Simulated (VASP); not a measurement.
# LuAlAs2 (CuAu-ordered zincblende type (invented)) (Pmm2) in VASP: single point with LDA

Aim: the single point of LuAlAs2 (CuAu-ordered zincblende type (invented)) with LDA.

All numbers are computed with VASP 6.6.1; they aren't measurements. Logs are shortened: lines on timing, memory, paths and dates and some standing lists are left out, and cuts for length are marked.

**1. The cell of the first run**

The structure is orthorhombic, space group Pmm2 (No. 25). Conventional cell: a = 4.091 Å, b = 4.112 Å, c = 6.145 Å, α = 90.00°, β = 90.00°, γ = 90.00°. Within 3.2 Å of Al (site symmetry mm2) lie 4 As at 2.46 to 2.47 Å. Within 3.5 Å of Lu (site symmetry mm2) lie 4 As at 2.67 Å. Within 3.3 Å of As (site symmetry mm2) lie 2 Al at 2.47 Å and 2 Lu at 2.67 Å. Within 3.2 Å of As (site symmetry mm2) lie 2 Al at 2.46 Å and 2 Lu at 2.67 Å.

**2. Single point, LDA (strain xx of -0.005, then relaxed in part)**

INCAR reads:

```
ALGO     = Normal         # electronic algorithm
EDIFF    = 1E-6           # SCF threshold, eV
ENCUT    = 520            # plane-wave cutoff, eV
GGA      = CA             # functional
ISIF     = 2              # what is computed and relaxed
ISMEAR   = 0              # smearing method
LASPH    = True           # aspherical terms in the spheres
LCHARG   = False          # write CHGCAR
LREAL    = False          # projectors in reciprocal space
LWAVE    = False          # write WAVECAR
NBANDS   = 27             # bands
NELM     = 80             # most SCF steps
PREC     = Accurate       # precision mode
SIGMA    = 0.01           # smearing width, eV
```

KPOINTS reads:

```
k-points
0
Gamma
  6 6 4
```

POSCAR reads:

```
LuAlAs2
1.0
    4.0910071166      0.0000000000      0.0000000000
    0.0000000000      4.1115649413      0.0000000000
    0.0000000000      0.0000000000      6.1446608562
Al Lu As
1 1 2
Direct
    0.0000000000      0.0000000000      0.0002748988
    0.5000000000      0.5000000000      0.5004685610
    0.0000000000      0.5000000000      0.2217479693
    0.5000000000      0.0000000000      0.7775085710
```

Potentials or basis: VASP PAW PBE potentials, release 64 (Al, Lu, As).

Launch:

```console
$ cat potpaw_PBE.64/Al/POTCAR potpaw_PBE.64/Lu/POTCAR potpaw_PBE.64/As/POTCAR > POTCAR
$ mpirun -np 1 vasp_std > vasp.out
```

OUTCAR:

```text
EDIFF = 1E-6
   ENCUT = 520
   GGA = CA
   ISIF = 2
   ISMEAR = 0
   LASPH = True
   LREAL = False
   NELM = 80
   PREC = Accurate

 ion  position               nearest neighbor table
   1  0.000  0.000  0.000-   4 2.46   4 2.46   3 2.47   3 2.47
   2  0.500  0.500  0.500-   3 2.67   3 2.67   4 2.67   4 2.67
   3  0.000  0.500  0.222-   1 2.47   1 2.47   2 2.67   2 2.67
   4  0.500  0.000  0.778-   1 2.46   1 2.46   2 2.67   2 2.67

  LATTYP: Found a simple orthorhombic cell.
 ALAT       =     4.0910071166
 B/A-ratio  =     1.0050251256
 C/A-ratio  =     1.5019922188

  Lattice vectors:

 A1 = (   4.0910071166,   0.0000000000,   0.0000000000)
 A2 = (   0.0000000000,   4.1115649413,   0.0000000000)
 A3 = (   0.0000000000,   0.0000000000,   6.1446608562)

Analysis of symmetry for initial positions (statically):
=====================================================================
 Subroutine PRICEL returns:
 Original cell was already a primitive cell.

 Routine SETGRP: Setting up the symmetry group for a
 simple orthorhombic supercell.

 Subroutine GETGRP returns: Found  4 space group operations
 (whereof  4 operations were pure point group operations)
 out of a pool of  8 trial point group operations.

The static configuration has the point symmetry C_2v.

Analysis of symmetry for dynamics (positions and initial velocities):
=====================================================================
 Subroutine PRICEL returns:
 Original cell was already a primitive cell.

 Routine SETGRP: Setting up the symmetry group for a
 simple orthorhombic supercell.

 Subroutine GETGRP returns: Found  4 space group operations
 (whereof  4 operations were pure point group operations)
 out of a pool of  8 trial point group operations.

The dynamic configuration has the point symmetry C_2v.

 Subroutine INISYM returns: Found  4 space group operations
 (whereof  4 operations are pure point group operations),
 and found     1 'primitive' translations

----------------------------------------------------------------------------------------

                                     Primitive cell

  volume of cell :     103.3559

  direct lattice vectors                    reciprocal lattice vectors
     4.091007117  0.000000000  0.000000000     0.244438587  0.000000000  0.000000000
[... 81 lines left out ...]
   PREC   = accura    normal or accurate (medium, high low for compatibility)
   ISTART =      0    job   : 0-new  1-cont  2-samecut
   ICHARG =      2    charge: 1-file 2-atom 10-const
   ISPIN  =      1    spin polarized calculation?
   LNONCOLLINEAR =      F non collinear calculations
   LSORBIT =      F    spin-orbit coupling
   LASPH  =      T    aspherical Exc in radial PAW
   ENCUT  =  520.0 eV  38.22 Ry    6.18 a.u.   7.61  7.64 11.42*2*pi/ulx,y,z
   NELM   =     80;   NELMIN=  2; NELMDL= -5     # of ELM steps
   EDIFF  = 0.1E-05   stopping-criterion for ELM
   LREAL  =      F    real-space projection
   EDIFFG = 0.1E-04   stopping-criterion for IOM
   NSW    =      0    number of steps for IOM
   IBRION =     -1    ionic relax: 0-MD 1-quasi-New 2-CG
   NFREE  =      0    steps in history (QN), initial steepest desc. (CG)
   ISIF   =      2    stress and relaxation
   ISYM   =      2    0-nonsym 1-usesym 2-fastsym
   POTIM  = 0.5000    time-step for ionic-motion
   TEBEG  =    0.0;   TEEND  =   0.0 temperature during run
   PSTRESS=    0.0 pullay stress
   NELECT =      38.0000    total number of electrons
   NUPDOWN=      -1.0000    fix difference up-down
   EMIN   =  10.00;   EMAX   =-10.00  energy-range for DOS
   EFERMI =   0.00;   METHOD = LEGACY
   ISMEAR =     0;   SIGMA  =   0.01  broadening in eV -4-tet -1-fermi 0-gaus
   EFERMI_NEDOS =   21; number of points for ismear=-14 and -15
   IALGO  =     38    algorithm
   IMIX   =      4    mixing-type and parameters
     AMIX     =   0.40;   BMIX     =  1.00
     AMIX_MAG =   1.60;   BMIX_MAG =  1.00
  volume/ion in A,a.u.               =      25.84       174.37
  Fermi-wavevector in a.u.,A,eV,Ry     =   1.172801  2.216272 18.714293  1.375462
  Thomas-Fermi vector in A             =   2.309224
   LORBIT       =      0    0 simple, 1 ext, 2 COOP (PROOUT), +10 PAW based schemes
   GGA     = CA    functional components
   LHFCALC =     F    Hartree Fock is set to
   AEXX    =    0.0000 exact exchange contribution
   IVDW    =     0    specifies the selected vdW correction
   LEPSILON=     F    determine dielectric tensor
   LRPA    =     F    only Hartree local field effects (RPA)
 non-spin polarized calculation
 Gauss-broadening in eV      SIGMA  =   0.01
  energy-cutoff  :      520.00
  volume of cell :      103.36
 maximum number of plane-waves:      2808
   NGX = 15   NGY = 15   NGZ = 23

 number of electron      38.0000007 magnetization

 Free energy of the ion-electron system (eV)
  ---------------------------------------------------
  ext. energy  EPLUGINS =         0.00000000
  ---------------------------------------------------
  free energy    TOTEN  =       -22.38412378 eV

  energy without entropy =      -22.38412378  energy(sigma->0) =      -22.38412378

 E-fermi :   2.4547     XC(G=0):  -9.5022

 val. band max:        2.3857786777   @ k =   0.0000   0.0000   0.5000
 cond. band min:       2.9907956909   @ k =   0.5000   0.5000   0.0000
 fundamental gap:      0.6050170133
 Fermi energy:         2.4546859952

 k-point     1 :       0.0000    0.0000    0.0000
  band No.  band energies     occupation
      1     -53.0142      2.00000
      2     -23.9418      2.00000
      3     -23.9403      2.00000
      4     -23.8558      2.00000
      5      -8.7235      2.00000
      6      -7.0873      2.00000
[... 709 lines left out ...]
     26       8.0955      0.00000
     27       8.2505      0.00000

 [... further k-points ...]
[... 5 lines left out ...]
  --------------------------------------------------------------------------------------
  -------------------------------------------------------------------------------------
  Total        0.7305023      0.5147219      0.6054698      0.0000000      0.0000000      0.0000000
  in kB       11.3239223      7.9789898      9.3857240      0.0000000      0.0000000      0.0000000
  external PRESSURE =       9.5628787 kB  Pullay stress =       0.0000000 kB

 VOLUME and BASIS-vectors are now :
 -----------------------------------------------------------------------------
  energy-cutoff  :      520.00
  volume of cell :      103.36
      direct lattice vectors                 reciprocal lattice vectors
     4.091007117  0.000000000  0.000000000     0.244438587  0.000000000  0.000000000
     0.000000000  4.111564941  0.000000000     0.000000000  0.243216394  0.000000000
     0.000000000  0.000000000  6.144660856     0.000000000  0.000000000  0.162742912

 POSITION                                       TOTAL-FORCE (eV/Angst)
 -----------------------------------------------------------------------------------
      0.00000      0.00000      0.00169         0.000000      0.000000      0.000901
      2.04550      2.05578      3.07521         0.000000      0.000000      0.001119
      0.00000      2.05578      1.36257         0.000000      0.000000     -0.009942
      2.04550      0.00000      4.77753         0.000000      0.000000      0.007922
 -----------------------------------------------------------------------------------
    total drift:                                0.000000     -0.000000     -0.000093

  FREE ENERGIE OF THE ION-ELECTRON SYSTEM (eV)
  ---------------------------------------------------
  free  energy   TOTEN  =       -22.3841237803 eV

  energy  without entropy=      -22.3841237803  energy(sigma->0) =      -22.38412378
```

Run time: 74 s. Hardware: 1 thread of Intel Xeon Platinum 8375C at 2.90GHz (Ice Lake), shared host; peak memory 0.27 GiB.

What came out:

- Free energy: -22.3841 eV
- Pressure: 1.0 GPa
- Largest force: 0.010 eV/Å
- Band gap on the k mesh: 0.60 eV, indirect (least direct gap 0.88 eV)

Forces in eV/Å, atoms in the order of the input:
```
Al   0.000  0.000  0.001
Lu   0.000  0.000  0.001
As   0.000  0.000 -0.010
As   0.000  0.000  0.008
```

Stress tensor (GPa, compression positive):
```
1.13 0.00 0.00
0.00 0.80 0.00
0.00 0.00 0.94
```

Levels at points of the mesh, in eV from the valence-band top:
```csv
k point,band 17,band 18,band 19,band 20,band 21,band 22
"(0.00, 0.00, 0.00)",-0.96,-0.64,-0.60,0.86,1.10,3.07
"(0.50, 0.00, 0.00)",-1.58,-1.17,-0.36,2.41,2.56,3.29
"(0.00, 0.50, 0.00)",-1.60,-1.14,-0.33,2.40,2.60,3.32
"(0.50, 0.50, 0.00)",-1.75,-1.75,-0.27,0.60,1.64,1.65
"(0.00, 0.00, 0.50)",-1.77,-0.04,0.00,2.10,2.52,2.91
"(0.50, 0.00, 0.50)",-1.09,-0.82,-0.46,1.58,2.61,3.21
"(0.00, 0.50, 0.50)",-1.06,-0.81,-0.43,1.61,2.65,3.16
"(0.50, 0.50, 0.50)",-1.78,-1.76,-1.75,1.86,1.87,2.72
```

Caveat: the cell differs from its parent crystal (strain xx of -0.005, then relaxed in part); the PAW data sets were made with another functional, which shifts forces and pressure a little; spin-orbit coupling is left out, which moves the levels of the heavy elements.
